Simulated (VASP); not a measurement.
These are PBE GGA, VASP's PBE PAW potentials (set 64) (plane waves; VASP 6.6.1) values and carry that method's errors.

The input files of a VASP run:

**INCAR**
```
SYSTEM = Ga35MgN35
PREC = Normal
ENCUT = 400
EDIFF = 1E-5
NELM = 100
ALGO = Fast
LREAL = Auto
LASPH = .TRUE.
ISMEAR = 0
SIGMA = 0.05
GGA = PE
LMAXMIX = 4
LWAVE = .FALSE.
LCHARG = .FALSE.
NELMIN = 4
ISYM = 0
NELECT = 284.0
IBRION = 2
ISIF = 2
NSW = 70
EDIFFG = -0.03
```

### POSCAR
```
Ga35MgN35
1.0
  4.8683178927  -8.4321738171   0.0000000000
  4.8683178927   8.4321738171   0.0000000000
  0.0000000000   0.0000000000  10.5562839806
Ga N Mg
35 35 1
Direct
  0.2222220000   0.1111110000   0.2500000000
  0.1111110000   0.2222220000   0.0000000000
  0.2222220000   0.1111110000   0.7500000000
  0.1110190000   0.2227580000   0.4998590000
  0.2192020000   0.4434920000   0.2497230000
  0.1111110000   0.5555560000   0.0000000000
  0.2222220000   0.4444440000   0.7500000000
  0.1119450000   0.5603110000   0.4991010000
  0.2222220000   0.7777780000   0.2500000000
  0.1111110000   0.8888890000   0.0000000000
  0.2222220000   0.7777780000   0.7500000000
  0.1111110000   0.8888890000   0.5000000000
  0.5555560000   0.1111110000   0.2500000000
  0.4444440000   0.2222220000   0.0000000000
  0.5555560000   0.1111110000   0.7500000000
  0.4444440000   0.2222220000   0.5000000000
  0.5555560000   0.4444440000   0.2500000000
  0.4444440000   0.5555560000   0.0000000000
  0.5555560000   0.4444440000   0.7500000000
  0.5555560000   0.7777780000   0.2500000000
  0.4444440000   0.8888890000   0.0000000000
  0.5555560000   0.7777780000   0.7500000000
  0.4444440000   0.8888890000   0.5000000000
  0.8888890000   0.1111110000   0.2500000000
  0.7777780000   0.2222220000   0.0000000000
  0.8888890000   0.1111110000   0.7500000000
  0.7777780000   0.2222220000   0.5000000000
  0.8888890000   0.4444440000   0.2500000000
  0.7777780000   0.5555560000   0.0000000000
  0.8888890000   0.4444440000   0.7500000000
  0.7777780000   0.5555560000   0.5000000000
  0.8888890000   0.7777780000   0.2500000000
  0.7777780000   0.8888890000   0.0000000000
  0.8888890000   0.7777780000   0.7500000000
  0.7777780000   0.8888890000   0.5000000000
  0.2292240000   0.1124830000   0.4429020000
  0.1086240000   0.2171270000   0.1895220000
  0.2222220000   0.1111110000   0.9385000000
  0.1083050000   0.2150140000   0.6848030000
  0.1142690000   0.5566330000   0.1869070000
  0.2222220000   0.4444440000   0.9385000000
  0.1049510000   0.5549770000   0.6877220000
  0.2238300000   0.7810290000   0.4339520000
  0.1111110000   0.8888890000   0.1885000000
  0.2222220000   0.7777780000   0.9385000000
  0.1111110000   0.8888890000   0.6885000000
  0.5555560000   0.1111110000   0.4385000000
  0.4444440000   0.2222220000   0.1885000000
  0.5555560000   0.1111110000   0.9385000000
  0.4444440000   0.2222220000   0.6885000000
  0.5577420000   0.4452450000   0.4394220000
  0.4450010000   0.5573150000   0.1866920000
  0.5555560000   0.4444440000   0.9385000000
  0.4427050000   0.5556020000   0.6886120000
  0.5553390000   0.7728490000   0.4426490000
  0.4444440000   0.8888890000   0.1885000000
  0.5555560000   0.7777780000   0.9385000000
  0.4444440000   0.8888890000   0.6885000000
  0.8888890000   0.1111110000   0.4385000000
  0.7777780000   0.2222220000   0.1885000000
  0.8888890000   0.1111110000   0.9385000000
  0.7777780000   0.2222220000   0.6885000000
  0.8888890000   0.4444440000   0.4385000000
  0.7777780000   0.5555560000   0.1885000000
  0.8888890000   0.4444440000   0.9385000000
  0.7777780000   0.5555560000   0.6885000000
  0.8888890000   0.7777780000   0.4385000000
  0.7777780000   0.8888890000   0.1885000000
  0.8888890000   0.7777780000   0.9385000000
  0.7777780000   0.8888890000   0.6885000000
  0.4430000000   0.5506190000   0.4988190000
```

**KPOINTS**
```
Automatic mesh
0
G
1 1 1
0 0 0
```

POTCAR, in this order: Ga N Mg (PBE.64 set). Program: vasp_gam.

Output

OSZICAR:
```
...
RMM:   5    -0.413483584160E+03   -0.53973E-05   -0.15652E-04   392   0.258E-02    0.123E-02
RMM:   6    -0.413483585165E+03   -0.10050E-05   -0.64875E-05   296   0.144E-02
  10 F= -.41348359E+03 E0= -.41348359E+03  d E =-.424003E-02
       N       E                     dE             d eps       ncg     rms          rms(c)
DAV:   1    -0.413483584266E+03   -0.10601E-06   -0.20004E-03   400   0.116E-01    0.898E-03
RMM:   2    -0.413483587369E+03   -0.31034E-05   -0.36387E-05   252   0.134E-02    0.410E-03
RMM:   3    -0.413483587841E+03   -0.47115E-06   -0.57861E-06   213   0.544E-03    0.287E-03
RMM:   4    -0.413483587845E+03   -0.40291E-08   -0.12245E-06   166   0.244E-03
  11 F= -.41348359E+03 E0= -.41348359E+03  d E =-.424271E-02
       N       E                     dE             d eps       ncg     rms          rms(c)
DAV:   1    -0.413484593258E+03   -0.10054E-02   -0.46484E-01   356   0.176E+00    0.125E-01
RMM:   2    -0.413485218005E+03   -0.62475E-03   -0.81877E-03   357   0.203E-01    0.570E-02
RMM:   3    -0.413485288768E+03   -0.70763E-04   -0.13626E-03   391   0.759E-02    0.415E-02
RMM:   4    -0.413485254586E+03    0.34182E-04   -0.22382E-04   358   0.334E-02    0.128E-02
RMM:   5    -0.413485255846E+03   -0.12593E-05   -0.48368E-05   275   0.150E-02
  12 F= -.41348526E+03 E0= -.41348526E+03  d E =-.166800E-02
       N       E                     dE             d eps       ncg     rms          rms(c)
DAV:   1    -0.413485257819E+03   -0.32326E-05   -0.32822E-03   424   0.149E-01    0.120E-02
RMM:   2    -0.413485264484E+03   -0.66652E-05   -0.77360E-05   335   0.204E-02    0.651E-03
RMM:   3    -0.413485264910E+03   -0.42598E-06   -0.11195E-05   212   0.764E-03    0.460E-03
RMM:   4    -0.413485264751E+03    0.15861E-06   -0.29929E-06   205   0.356E-03
  13 F= -.41348526E+03 E0= -.41348526E+03  d E =-.167691E-02
       N       E                     dE             d eps       ncg     rms          rms(c)
DAV:   1    -0.413485755950E+03   -0.49104E-03   -0.41596E-01   356   0.167E+00    0.114E-01
RMM:   2    -0.413486291583E+03   -0.53563E-03   -0.70012E-03   357   0.186E-01    0.496E-02
RMM:   3    -0.413486357479E+03   -0.65896E-04   -0.11883E-03   392   0.703E-02    0.367E-02
RMM:   4    -0.413486330967E+03    0.26512E-04   -0.17683E-04   359   0.299E-02    0.118E-02
RMM:   5    -0.413486332520E+03   -0.15532E-05   -0.43433E-05   265   0.142E-02
  14 F= -.41348633E+03 E0= -.41348633E+03  d E =-.106777E-02
       N       E                     dE             d eps       ncg     rms          rms(c)
DAV:   1    -0.413486333090E+03   -0.21229E-05   -0.11603E-04   376   0.286E-02    0.331E-03
RMM:   2    -0.413486333101E+03   -0.11021E-07   -0.31526E-06   212   0.466E-03    0.189E-03
RMM:   3    -0.413486333042E+03    0.58657E-07   -0.61429E-07   133   0.190E-03    0.603E-04
RMM:   4    -0.413486333043E+03   -0.13297E-08   -0.11175E-07    70   0.148E-03
  15 F= -.41348633E+03 E0= -.41348633E+03  d E =-.106829E-02
       N       E                     dE             d eps       ncg     rms          rms(c)
DAV:   1    -0.413486603625E+03   -0.27058E-03   -0.13608E-01   360   0.954E-01    0.706E-02
RMM:   2    -0.413486799306E+03   -0.19568E-03   -0.25185E-03   356   0.114E-01    0.328E-02
RMM:   3    -0.413486825409E+03   -0.26104E-04   -0.45103E-04   398   0.426E-02    0.241E-02
RMM:   4    -0.413486814307E+03    0.11102E-04   -0.73029E-05   347   0.190E-02    0.778E-03
RMM:   5    -0.413486814054E+03    0.25314E-06   -0.12792E-05   214   0.842E-03
  16 F= -.41348681E+03 E0= -.41348681E+03  d E =-.481011E-03
       N       E                     dE             d eps       ncg     rms          rms(c)
DAV:   1    -0.413486815931E+03   -0.16245E-05   -0.10254E-03   424   0.827E-02    0.599E-03
RMM:   2    -0.413486816792E+03   -0.86104E-06   -0.16011E-05   215   0.889E-03    0.275E-03
RMM:   3    -0.413486816802E+03   -0.95642E-08   -0.21148E-06   170   0.344E-03    0.153E-03
RMM:   4    -0.413486816753E+03    0.48791E-07   -0.48351E-07   108   0.175E-03
  17 F= -.41348682E+03 E0= -.41348682E+03  d E =-.483710E-03
       N       E                     dE             d eps       ncg     rms          rms(c)
DAV:   1    -0.413486845327E+03   -0.28525E-04   -0.11728E-01   360   0.891E-01    0.629E-02
RMM:   2    -0.413487007939E+03   -0.16261E-03   -0.20710E-03   357   0.102E-01    0.273E-02
RMM:   3    -0.413487026301E+03   -0.18362E-04   -0.34759E-04   394   0.382E-02    0.200E-02
RMM:   4    -0.413487017588E+03    0.87136E-05   -0.51486E-05   322   0.163E-02
  18 F= -.41348702E+03 E0= -.41348702E+03  d E =-.200834E-03
       N       E                     dE             d eps       ncg     rms          rms(c)
DAV:   1    -0.413487029671E+03   -0.33701E-05   -0.83517E-03   376   0.238E-01    0.161E-02
RMM:   2    -0.413487040258E+03   -0.10586E-04   -0.14085E-04   355   0.264E-02    0.689E-03
RMM:   3    -0.413487040594E+03   -0.33667E-06   -0.18007E-05   224   0.943E-03    0.461E-03
RMM:   4    -0.413487040077E+03    0.51746E-06   -0.36265E-06   207   0.413E-03
  19 F= -.41348704E+03 E0= -.41348704E+03  d E =-.223324E-03
       N       E                     dE             d eps       ncg     rms          rms(c)
DAV:   1    -0.413487076602E+03   -0.36008E-04   -0.75097E-02   360   0.712E-01    0.495E-02
RMM:   2    -0.413487184944E+03   -0.10834E-03   -0.13410E-03   356   0.816E-02    0.218E-02
RMM:   3    -0.413487197086E+03   -0.12142E-04   -0.22346E-04   388   0.305E-02    0.160E-02
RMM:   4    -0.413487191274E+03    0.58116E-05   -0.33060E-05   246   0.132E-02
  20 F= -.41348719E+03 E0= -.41348719E+03  d E =-.151198E-03
       N       E                     dE             d eps       ncg     rms          rms(c)
DAV:   1    -0.413487195430E+03    0.16565E-05   -0.21688E-03   424   0.121E-01    0.810E-03
RMM:   2    -0.413487198219E+03   -0.27893E-05   -0.36536E-05   242   0.133E-02    0.348E-03
RMM:   3    -0.413487198304E+03   -0.85023E-07   -0.43511E-06   188   0.475E-03    0.226E-03
RMM:   4    -0.413487198128E+03    0.17610E-06   -0.63294E-07   125   0.207E-03
  21 F= -.41348720E+03 E0= -.41348720E+03  d E =-.158051E-03
       N       E                     dE             d eps       ncg     rms          rms(c)
DAV:   1    -0.413487112659E+03    0.85644E-04   -0.42978E-02   360   0.540E-01    0.394E-02
RMM:   2    -0.413487174819E+03   -0.62160E-04   -0.78820E-04   356   0.638E-02    0.177E-02
RMM:   3    -0.413487183074E+03   -0.82552E-05   -0.13784E-04   343   0.240E-02    0.128E-02
RMM:   4    -0.413487179844E+03    0.32299E-05   -0.19487E-05   214   0.102E-02
  22 F= -.41348718E+03 E0= -.41348718E+03  d E =0.182836E-04
       N       E                     dE             d eps       ncg     rms          rms(c)
DAV:   1    -0.413487238351E+03   -0.55277E-04   -0.96392E-03   360   0.256E-01    0.180E-02
RMM:   2    -0.413487252003E+03   -0.13651E-04   -0.17031E-04   356   0.296E-02    0.802E-03
RMM:   3    -0.413487253102E+03   -0.10990E-05   -0.23798E-05   218   0.108E-02    0.529E-03
RMM:   4    -0.413487252619E+03    0.48290E-06   -0.45843E-06   185   0.476E-03
  23 F= -.41348725E+03 E0= -.41348725E+03  d E =-.544910E-04
       N       E                     dE             d eps       ncg     rms          rms(c)
DAV:   1    -0.413487254480E+03   -0.13780E-05   -0.20773E-04   344   0.372E-02    0.308E-03
RMM:   2    -0.413487254834E+03   -0.35419E-06   -0.45529E-06   181   0.476E-03    0.149E-03
RMM:   3    -0.413487254863E+03   -0.28765E-07   -0.52543E-07   100   0.182E-03    0.937E-04
RMM:   4    -0.413487254842E+03    0.20707E-07   -0.84784E-08    44   0.140E-03
  24 F= -.41348725E+03 E0= -.41348725E+03  d E =-.567141E-04
```

OUTCAR:
```
------------------------ aborting loop because EDIFF is reached ----------------------------------------
  FORCE on cell =-STRESS in cart. coord.  units (eV):
  Direction    XX          YY          ZZ          XY          YZ          ZX
  --------------------------------------------------------------------------------------
  Total       17.9897283     17.7383809     12.2765846     -0.5388127     -0.2797605      0.4461557
  in kB       33.2564315     32.7917821     22.6949172     -0.9960677     -0.5171749      0.8247788
  external PRESSURE =      29.5810436 kB  Pullay stress =       0.0000000 kB
  volume of cell :      866.68
      direct lattice vectors                 reciprocal lattice vectors
     4.868317893 -8.432173817  0.000000000     0.102704879 -0.059296690  0.000000000
     4.868317893  8.432173817  0.000000000     0.102704879  0.059296690  0.000000000
     0.000000000  0.000000000 10.556283981     0.000000000  0.000000000  0.094730305
  FREE ENERGIE OF THE ION-ELECTRON SYSTEM (eV)
  ---------------------------------------------------
  free  energy   TOTEN  =      -413.4872548419 eV

  energy  without entropy=     -413.4872548419  energy(sigma->0) =     -413.48725484

 reached required accuracy - stopping structural energy minimisation
```
(Selected blocks of OUTCAR.)

File CONTCAR:
```
Ga35MgN35
   1.00000000000000
     4.8683178927000004   -8.4321738171000007    0.0000000000000000
     4.8683178927000004    8.4321738171000007    0.0000000000000000
     0.0000000000000000    0.0000000000000000   10.5562839805999999
  Ga              N               Mg
    35    35     1
Direct
     0.2227920073356881    0.1105291664750713    0.2497363017863118
     0.1110001852553603    0.2222414302096421    0.0006707222963388
     0.2227038074686413    0.1118248533753830    0.7488116824146712
     0.1112379740707737    0.2256080353772848    0.4980150044969209
     0.2199014169390038    0.4430400527596045    0.2501030437958072
     0.1109015034998141    0.5551403483964532    0.0007813862639751
     0.2241187502717579    0.4453524183137155    0.7526455833824048
     0.1111412841132168    0.5522093044999876    0.4981482578286096
     0.2226488438113528    0.7785620017547847    0.2498689912196757
     0.1108226049275464    0.8886815916160439    0.9992204194004018
     0.2225991729738734    0.7774390973201341    0.7488170425016629
     0.1094816891484756    0.8880297154834195    0.5009169950895297
     0.5545497221830872    0.1103371411069932    0.2494110715056974
     0.4441922606282259    0.2220333205551245    0.9995126641253572
     0.5552217561376811    0.1108424219523913    0.7503210185561783
     0.4468177978994439    0.2233807140743038    0.5005832238453106
     0.5565012242219489    0.4424982219280397    0.2510371617650053
     0.4437326550879803    0.5550772758649698    0.0021461201538958
     0.5540662486875465    0.4455238689430741    0.7504736080557939
     0.5563453152688057    0.7802289010859432    0.2510074617424955
     0.4440905289118493    0.8885372066553150    0.9995429288519162
     0.5540861163832409    0.7750836161558368    0.7505344603996905
     0.4467684837867050    0.8898711778264810    0.5006194078857048
     0.8869780096159868    0.1096488789264662    0.2497020008270990
     0.7778254605837686    0.2221320759698862    0.9995008797447377
     0.8887051682639373    0.1111120623954198    0.7490079356751086
     0.7758818891919211    0.2210839105844163    0.4999090426438531
     0.8869424160843210    0.4434614508442257    0.2497552821767740
     0.7778374289704337    0.5555447632943041    0.9993691968535503
     0.8886631956866974    0.4439703926614671    0.7491648263177252
     0.7769312735126117    0.5546509096556053    0.5000821492498917
     0.8885157866819194    0.7774372827011015    0.2496233126641910
     0.7778547917616090    0.8887919267235562    0.9993893383940148
     0.8884308638245336    0.7774498535261272    0.7495076030746984
     0.7768491971471271    0.8885824963647502    0.5000012713050459
     0.2224146576301180    0.1127277241489049    0.4385581115081356
     0.1106131923561759    0.2220986383880878    0.1902950404289701
     0.2212531736506584    0.1114676820338631    0.9377319435102150
     0.1117758038793592    0.2239362360502440    0.6861690609395652
     0.1106002778588619    0.5547800731971020    0.1904268325080905
     0.2213965647614355    0.4439576617681907    0.9411749280395177
     0.1116528893619305    0.5543783796307916    0.6862655529956463
     0.2223418500271786    0.7761462731881276    0.4386748238856352
     0.1110148101388708    0.8887187849110197    0.1879400612631795
     0.2211323399897173    0.7761759030394391    0.9377508899896783
     0.1112521412898416    0.8889312631572848    0.6883503870275118
     0.5545295523240995    0.1104359379806022    0.4378028492338339
     0.4436233111600449    0.2212207884409986    0.1872102041252134
     0.5555485200564567    0.1109646172037268    0.9382907940475684
     0.4447024772036697    0.2223909949617647    0.6888595986780879
     0.5585801025701209    0.4399780102184729    0.4364322130459769
     0.4425394448859932    0.5543772896006967    0.1932162973517575
     0.5552109097589495    0.4447064314161935    0.9399406237102440
     0.4425832234499373    0.5545815724369743    0.6928017618488606
     0.5585454055155439    0.7850425117541275    0.4364117499501579
     0.4434204335331665    0.8885428268674282    0.1872492171458588
     0.5551639114940865    0.7769280251498308    0.9400081729056031
     0.4446524699417794    0.8887752850400015    0.6889197351139095
     0.8901038281854899    0.1127965956329145    0.4380591778011446
     0.7772586341907468    0.2217217180977355    0.1879489851334085
     0.8899975670432275    0.1116184498687538    0.9378114396643860
     0.7774181105397453    0.2219237464260131    0.6878778761710027
     0.8900901147870914    0.4436636900554559    0.4381321156993838
     0.7780303595736077    0.5556305555645356    0.1873216354793914
     0.8899502466171986    0.4448127841361572    0.9379106466366639
     0.7775781256129511    0.5551033337492414    0.6884558939029534
     0.8887099386427683    0.7775484807501545    0.4379989912089621
     0.7779211702621928    0.8886322180040910    0.1873536352889507
     0.8888287367898922    0.7776610983406621    0.9377349712914997
     0.7775302677577265    0.8888810747887911    0.6883809686452396
     0.4500566068224619    0.5582584586242729    0.4997804175336930
```

File OUTCAR:
```
 val. band max:        4.5012892406   @ k =   0.0000   0.0000   0.0000

 cond. band min:       5.1895474082   @ k =   0.0000   0.0000   0.0000


 Fermi energy:         4.7427407545

 k-point     1 :       0.0000    0.0000    0.0000
  band No.  band energies     occupation
      1     -12.8967      2.00000
      2     -12.0687      2.00000
      3     -12.0280      2.00000
      4     -11.7205      2.00000
      5     -11.6930      2.00000
      6     -11.6449      2.00000
      7     -11.6130      2.00000
      8     -11.5983      2.00000
      9     -11.4707      2.00000
     10     -11.0574      2.00000
     11     -11.0436      2.00000
     12     -11.0416      2.00000
     13     -11.0397      2.00000
     14     -11.0066      2.00000
     15     -10.9764      2.00000
     16     -10.9631      2.00000
     17     -10.9539      2.00000
     18     -10.9322      2.00000
     19     -10.9272      2.00000
     20     -10.8297      2.00000
     21     -10.7798      2.00000
     22     -10.4976      2.00000
     23     -10.3100      2.00000
     24     -10.2886      2.00000
     25     -10.2728      2.00000
     26     -10.2408      2.00000
     27     -10.2234      2.00000
     28     -10.2205      2.00000
     29     -10.2032      2.00000
     30     -10.1683      2.00000
     31     -10.1564      2.00000
     32     -10.1029      2.00000
     33     -10.0511      2.00000
     34      -9.9948      2.00000
     35      -9.9498      2.00000
     36      -4.0880      2.00000
     37      -3.7152      2.00000
     38      -3.3647      2.00000
     39      -3.3494      2.00000
     40      -3.3346      2.00000
     41      -3.2831      2.00000
     42      -3.1849      2.00000
     43      -3.1616      2.00000
     44      -3.1407      2.00000
     45      -3.1376      2.00000
     46      -3.0959      2.00000
     47      -2.9338      2.00000
     48      -2.8562      2.00000
     49      -2.8553      2.00000
     50      -2.8390      2.00000
     51      -2.8049      2.00000
...
```

At this cut-off the stress carries a Pulay error, which pulls relaxed volumes low. The cell is charged, with a uniform compensating background. The supercell is sampled at Γ alone, which is coarse: total energies, pressure and levels can be off, energies of defects by several tenths of an eV.

The cell is a supercell with a defect, built from GaN (wurtzite): Mg_Ga-vac_N, charge -2. The run is not spin-polarised, so no state with unpaired spins was tried. The level printed as "val. band max" (4.50 eV) holds the two added electrons and lies well above the next filled level (2.54 eV). It isn't GaN's valence band edge, and its distance to the lowest empty level isn't GaN's band gap.
